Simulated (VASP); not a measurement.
Data:

```xyz
1
Lattice="-1.7454 1.7414 1.7238 1.7454 -1.7414 1.7238 1.7454 1.7414 -1.7238" Properties=species:S:1:pos:R:3 pbc="T T T"
Li     0.0000     0.0000     0.0000
```

Method: PBE GGA, VASP's PBE PAW potentials (set 64) (plane waves; VASP 6.6.1). Run with 520 eV cut-off, 13×13×13 Γ-centred mesh, first-order Methfessel-Paxton smearing of 0.10 eV, potentials Li_sv.

What does the run give for the energy per atom (σ→0), band gap (on the k-mesh) with the smallest direct gap where there is one?

| Quantity | Value |
|---|---|
| band gap (on the k-mesh) | none (metal, semimetal or under 0.01 eV) |
| energy per atom (σ→0) | -1.905 eV/atom |

The absolute energy has meaning only against runs of the same code, potentials and settings.

The compound is Li in the bcc structure. The cell was not relaxed at this level, and the lattice is slightly strained from cubic to orthorhombic.
